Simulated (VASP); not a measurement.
# AgF (P6_3/mmc) in VASP: a series of runs

AgF is run at these levels: r2SCAN; tasks: single point.

Everything below comes from runs of VASP 6.6.1. Logs are shortened: lines on timing, memory, paths and dates and some standing lists are left out, and cuts for length are marked.

**1. The cell of the first run**

Symmetry: P6_3/mmc, No. 194, hexagonal system. The conventional cell has a = 2.920 Å, b = 2.920 Å, c = 6.849 Å, α = 90.00°, β = 90.00°, γ = 120.00°. Ag (site symmetry -3m) has 6 F at 2.40 Å and 6 Ag at 2.92 Å within 3.2 Å. F (site symmetry -6m2) has 6 Ag at 2.40 Å and 6 F at 2.92 Å within 3.2 Å.

**2. Single point, r2SCAN**

Input file POSCAR:

```
AgF
1.0
    2.9196448446      0.0000000000      0.0000000000
   -1.4598224223      2.5284866054      0.0000000000
    0.0000000000      0.0000000000      6.8494466300
Ag F
2 2
Direct
    0.0000000000      0.0000000000      0.0000000000
    0.0000000000      0.0000000000      0.5000000000
    0.3333333333      0.6666666667      0.2500000000
    0.6666666667      0.3333333333      0.7500000000
```

Input file INCAR.step1:

```
  PREC = Accurate
  ENCUT = 660
  ISMEAR = -1
  SIGMA = 0.02
  LREAL = F
  LASPH = T
  NELM = 120
  NBANDS = 26
  GGA = PE
  ALGO = Normal
  EDIFF = 1E-5
  LWAVE = T
  LCHARG = F
  GGA_COMPAT = F
```

Input file INCAR.step2:

```
  PREC = Accurate
  ENCUT = 660
  EDIFF = 1E-6
  ISMEAR = -1
  SIGMA = 0.02
  LREAL = F
  LASPH = T
  NELM = 120
  ALGO = Normal
  ISIF = 2
  LWAVE = F
  LCHARG = F
  METAGGA = R2SCAN
  LMIXTAU = T
  NBANDS = 26
  ISTART = 1
  GGA_COMPAT = F
```

Input file KPOINTS:

```
regular mesh
0
Gamma
  6 6 3
```

Potentials or basis: VASP PAW PBE potentials, release 64 (Ag, F).

Run with:

```
$ cat potpaw_PBE.64/Ag/POTCAR potpaw_PBE.64/F/POTCAR > POTCAR
$ cp INCAR.step1 INCAR
$ mpirun -np 1 vasp_std > vasp.out
$ cp INCAR.step2 INCAR
$ mpirun -np 1 vasp_std > vasp.out
```

OUTCAR:

```text
PREC = Accurate
   ENCUT = 660
   EDIFF = 1E-6
   ISMEAR = -1
   LREAL = F
   LASPH = T
   NELM = 120
   ISIF = 2
   METAGGA = R2SCAN
   ISTART = 1

 ion  position               nearest neighbor table
   1  0.000  0.000  0.000-   3 2.40   4 2.40   3 2.40   4 2.40   4 2.40   3 2.40   2 3.42   2 3.42

   2  0.000  0.000  0.500-   3 2.40   4 2.40   3 2.40   4 2.40   4 2.40   3 2.40   1 3.42   1 3.42

   3  0.333  0.667  0.250-   1 2.40   2 2.40   1 2.40   2 2.40   1 2.40   2 2.40
   4  0.667  0.333  0.750-   1 2.40   2 2.40   1 2.40   2 2.40   1 2.40   2 2.40

  LATTYP: Found a hexagonal cell.
 ALAT       =     2.9196448446
 C/A-ratio  =     2.3459862396

  Lattice vectors:

 A1 = (   2.9196448446,   0.0000000000,   0.0000000000)
 A2 = (  -1.4598224223,   2.5284866054,   0.0000000000)
 A3 = (   0.0000000000,   0.0000000000,   6.8494466300)

Analysis of symmetry for initial positions (statically):
=====================================================================
 Subroutine PRICEL returns:
 Original cell was already a primitive cell.

 Routine SETGRP: Setting up the symmetry group for a
 hexagonal supercell.

 Subroutine GETGRP returns: Found 24 space group operations
 (whereof 12 operations were pure point group operations)
 out of a pool of 24 trial point group operations.

The static configuration has the point symmetry D_3d.
 The point group associated with its full space group is D_6h.

Analysis of symmetry for dynamics (positions and initial velocities):
=====================================================================
 Subroutine PRICEL returns:
 Original cell was already a primitive cell.

 Routine SETGRP: Setting up the symmetry group for a
 hexagonal supercell.

 Subroutine GETGRP returns: Found 24 space group operations
 (whereof 12 operations were pure point group operations)
 out of a pool of 24 trial point group operations.

The dynamic configuration has the point symmetry D_3d.
 The point group associated with its full space group is D_6h.

 Subroutine INISYM returns: Found 24 space group operations
 (whereof 12 operations are pure point group operations),
 and found     1 'primitive' translations

----------------------------------------------------------------------------------------

                                     Primitive cell

  volume of cell :      50.5646

  direct lattice vectors                    reciprocal lattice vectors
     2.919644845  0.000000000  0.000000000     0.342507412  0.197746747  0.000000000
    -1.459822422  2.528486605  0.000000000     0.000000000  0.395493493  0.000000000
     0.000000000  0.000000000  6.849446630     0.000000000  0.000000000  0.145997196

  length of vectors
     2.919644845  2.919644845  6.849446630     0.395493493  0.395493493  0.145997196

  position of ions in fractional coordinates (direct lattice)
     0.000000000  0.000000000  0.000000000
     0.000000000  0.000000000  0.500000000
     0.333333333  0.666666667  0.250000000
     0.666666667  0.333333333  0.750000000

  ion indices of the primitive-cell ions
   primitive index   ion index
                 1           1
                 2           2
                 3           3
                 4           4

----------------------------------------------------------------------------------------

 KPOINTS: regular mesh

Automatic generation of k-mesh.
 Grid dimensions read from file:
 generate k-points for:    6    6    3

 Generating k-lattice:

  Cartesian coordinates                     Fractional coordinates (reciprocal lattice)
     0.057084569  0.032957791  0.000000000     0.166666667 -0.000000000  0.000000000
     0.000000000  0.065915582  0.000000000     0.000000000  0.166666667  0.000000000
     0.000000000  0.000000000  0.048665732     0.000000000  0.000000000  0.333333333

  Length of vectors
     0.065915582  0.065915582  0.048665732

  Shift w.r.t. Gamma in fractional coordinates (k-lattice)
     0.000000000  0.000000000  0.000000000

 Subroutine IBZKPT returns following result:
 ===========================================

 Found     14 irreducible k-points:

 Following reciprocal coordinates:
            Coordinates               Weight
  0.000000  0.000000  0.000000      1.000000
  0.166667  0.000000  0.000000      6.000000
  0.333333  0.000000  0.000000      6.000000
  0.500000  0.000000  0.000000      3.000000
  0.166667  0.166667  0.000000      6.000000
  0.333333  0.166667  0.000000     12.000000
  0.333333  0.333333  0.000000      2.000000
  0.000000  0.000000  0.333333      2.000000
  0.166667  0.000000  0.333333     12.000000
  0.333333  0.000000  0.333333     12.000000
  0.500000  0.000000  0.333333      6.000000
  0.166667  0.166667  0.333333     12.000000
  0.333333  0.166667  0.333333     24.000000
  0.333333  0.333333  0.333333      4.000000
   k-points           NKPTS =     14   k-points in BZ     NKDIM =     14   number of bands    NBANDS=     26
   number of dos      NEDOS =    301   number of ions     NIONS =      4
   total plane-waves  NPLWV =  34560
   dimension x,y,z NGX =    24 NGY =   24 NGZ =   60
   dimension x,y,z NGXF=    48 NGYF=   48 NGZF=  120
   ions per type =               2   2
   NGX,Y,Z   is equivalent  to a cutoff of  13.67, 13.67, 14.56 a.u.
   NGXF,Y,Z  is equivalent  to a cutoff of  27.33, 27.33, 29.13 a.u.
 SYSTEM =  unknown system
   PREC   = accura    normal or accurate (medium, high low for compatibility)
   ISTART =      1    job   : 0-new  1-cont  2-samecut
   ICHARG =      0    charge: 1-file 2-atom 10-const
   ISPIN  =      1    spin polarized calculation?
   LNONCOLLINEAR =      F non collinear calculations
   LSORBIT =      F    spin-orbit coupling
   LASPH  =      T    aspherical Exc in radial PAW
   ENCUT  =  660.0 eV  48.51 Ry    6.96 a.u.   6.12  6.12 14.35*2*pi/ulx,y,z
   NELM   =    120;   NELMIN=  2; NELMDL=  0     # of ELM steps
   EDIFF  = 0.1E-05   stopping-criterion for ELM
   LREAL  =      F    real-space projection
   EDIFFG = 0.1E-04   stopping-criterion for IOM
   NSW    =      0    number of steps for IOM
   IBRION =     -1    ionic relax: 0-MD 1-quasi-New 2-CG
   NFREE  =      0    steps in history (QN), initial steepest desc. (CG)
   ISIF   =      2    stress and relaxation
   ISYM   =      2    0-nonsym 1-usesym 2-fastsym
   POTIM  = 0.5000    time-step for ionic-motion
   TEBEG  =    0.0;   TEEND  =   0.0 temperature during run
   PSTRESS=    0.0 pullay stress
   NELECT =      36.0000    total number of electrons
   NUPDOWN=      -1.0000    fix difference up-down
   EMIN   =  10.00;   EMAX   =-10.00  energy-range for DOS
   EFERMI =   0.00;   METHOD = LEGACY
   ISMEAR =    -1;   SIGMA  =   0.02  broadening in eV -4-tet -1-fermi 0-gaus
   EFERMI_NEDOS =   21; number of points for ismear=-14 and -15
   IALGO  =     38    algorithm
   IMIX   =      4    mixing-type and parameters
     AMIX     =   0.40;   BMIX     =  1.00
     AMIX_MAG =   1.60;   BMIX_MAG =  1.00
  volume/ion in A,a.u.               =      12.64        85.31
  Fermi-wavevector in a.u.,A,eV,Ry     =   1.461819  2.762437 29.074492  2.136915
  Thomas-Fermi vector in A             =   2.578106
   LORBIT       =      0    0 simple, 1 ext, 2 COOP (PROOUT), +10 PAW based schemes
   METAGGA = R2SCAN    functional components
   LHFCALC =     F    Hartree Fock is set to
   AEXX    =    0.0000 exact exchange contribution
   IVDW    =     0    specifies the selected vdW correction
   LEPSILON=     F    determine dielectric tensor
   LRPA    =     F    only Hartree local field effects (RPA)
 non-spin polarized calculation
  energy-cutoff  :      660.00
  volume of cell :       50.56
 maximum number of plane-waves:      1974
   NGX = 13   NGY = 13   NGZ = 29

 number of electron      35.9999991 magnetization

 Free energy of the ion-electron system (eV)
  ---------------------------------------------------
  ext. energy  EPLUGINS =         0.00000000
  ---------------------------------------------------
  free energy    TOTEN  =       -53.23546536 eV

  energy without entropy =      -53.23462902  energy(sigma->0) =      -53.23504719

 E-fermi :   4.6319     XC(G=0): -12.2606

 val. band max:        4.6194996821   @ k =   0.0000   0.0000   0.0000
 cond. band min:       5.4711344643   @ k =   0.0000   0.0000   0.3333
 fundamental gap:      0.8516347822
 Fermi energy:         4.6319253476

 k-point     1 :       0.0000    0.0000    0.0000
  band No.  band energies     occupation
      1     -19.2541      2.00000
      2     -19.1380      2.00000
      3      -2.0049      2.00000
      4       0.1141      2.00000
      5       0.5517      2.00000
      6       0.5517      2.00000
[... 18 lines left out ...]
     25      24.8444      0.00000
     26      24.8444      0.00000

 k-point     2 :       0.1667    0.0000    0.0000
  band No.  band energies     occupation
      1     -19.1562      2.00000
      2     -19.0734      2.00000
      3      -1.5817      2.00000
      4      -0.3071      2.00000
      5       0.2647      2.00000
      6       0.4712      2.00000
[... 18 lines left out ...]
     25      23.3032      0.00000
     26      23.8738      0.00000

 k-point     3 :       0.3333    0.0000    0.0000
  band No.  band energies     occupation
      1     -18.9645      2.00000
      2     -18.9309      2.00000
      3      -1.2030      2.00000
      4      -0.9736      2.00000
      5      -0.3991      2.00000
      6      -0.2577      2.00000
[... 18 lines left out ...]
     25      20.9097      0.00000
     26      21.1778      0.00000

 k-point     4 :       0.5000    0.0000    0.0000
  band No.  band energies     occupation
      1     -18.8862      2.00000
      2     -18.8372      2.00000
      3      -1.5537      2.00000
      4      -1.3925      2.00000
      5      -0.4861      2.00000
      6       0.0379      2.00000
[... 18 lines left out ...]
     25      21.0112      0.00000
     26      21.0626      0.00000
[... 206 lines left out ...]
      1     -18.9988      2.00000
      2     -18.9816      2.00000
      3      -1.0127      2.00000
      4      -0.9332      2.00000
      5      -0.2608      2.00000
      6      -0.0906      2.00000
[... 18 lines left out ...]
     25      20.5892      0.00000
     26      21.5260      0.00000

 k-point    13 :       0.3333    0.1667    0.3333
  band No.  band energies     occupation
      1     -18.8685      2.00000
      2     -18.8560      2.00000
      3      -1.0961      2.00000
      4      -0.9246      2.00000
      5      -0.7400      2.00000
      6      -0.5643      2.00000
[... 18 lines left out ...]
     25      18.4812      0.00000
     26      20.0783      0.00000

 k-point    14 :       0.3333    0.3333    0.3333
  band No.  band energies     occupation
      1     -18.8193      2.00000
      2     -18.8193      2.00000
      3      -0.9034      2.00000
      4      -0.9034      2.00000
      5      -0.5175      2.00000
      6      -0.4543      2.00000
[... 18 lines left out ...]
     25      18.4064      0.00000
     26      20.4471      0.00000

------------------------ aborting loop because EDIFF is reached ----------------------------------------

  FORCE on cell =-STRESS in cart. coord.  units (eV):
  Direction    XX          YY          ZZ          XY          YZ          ZX
  --------------------------------------------------------------------------------------
  -------------------------------------------------------------------------------------
  Total        3.1514038      3.1514038      3.2480694      0.0000000     -0.0000000      0.0000000
  in kB       99.8546906     99.8546906    102.9176140      0.0000000     -0.0000000      0.0000000
  external PRESSURE =     100.8756650 kB  Pullay stress =       0.0000000 kB

 VOLUME and BASIS-vectors are now :
 -----------------------------------------------------------------------------
  energy-cutoff  :      660.00
  volume of cell :       50.56
      direct lattice vectors                 reciprocal lattice vectors
     2.919644845  0.000000000  0.000000000     0.342507412  0.197746747  0.000000000
    -1.459822422  2.528486605  0.000000000     0.000000000  0.395493493  0.000000000
     0.000000000  0.000000000  6.849446630     0.000000000  0.000000000  0.145997196

 POSITION                                       TOTAL-FORCE (eV/Angst)
 -----------------------------------------------------------------------------------
      0.00000      0.00000      0.00000        -0.000000      0.000000      0.000000
      0.00000      0.00000      3.42472        -0.000000      0.000000      0.000000
     -0.00000      1.68566      1.71236         0.000000     -0.000000      0.000000
      1.45982      0.84283      5.13708        -0.000000      0.000000      0.000000
 -----------------------------------------------------------------------------------
    total drift:                               -0.000000      0.000000      0.000000

  FREE ENERGIE OF THE ION-ELECTRON SYSTEM (eV)
  ---------------------------------------------------
  free  energy   TOTEN  =       -53.2354653645 eV

  energy  without entropy=      -53.2346290162  energy(sigma->0) =      -53.23504719
```

It took 2.1 min on 1 thread of Intel Xeon 8481C, shared host; peak memory 0.2 GiB.

What came out:

* Free energy: -53.2355 eV
* Pressure: 10.1 GPa
* Band gap on the k mesh: 0.01 eV (least direct gap 0.66 eV)

Stress tensor (GPa, compression positive):
```
 9.99  0.00  0.00
 0.00  9.99  0.00
 0.00  0.00 10.29
```

Levels at points of the mesh, in eV from the valence-band top:
| k point | band 16 | band 17 | band 18 | band 19 | band 20 | band 21 |
| --- | --- | --- | --- | --- | --- | --- |
| (0.00, 0.00, 0.00) | -1.38 | -0.65 | -0.65 | 0.01 | 4.50 | 6.55 |
| (0.50, 0.00, 0.00) | -0.68 | -0.28 | 0.00 | 5.42 | 6.89 | 8.25 |

Caveat: the cell stands under pressure; the smearing spreads over this small gap; semilocal functionals underestimate gaps, and a narrow one can read as zero; the PAW data sets were made with another functional, which shifts forces and pressure a little. A k mesh can miss the band edges.

[end of part 1 of 2]

The gap in the log of VASP goes by the Fermi energy; the results here count the filled bands.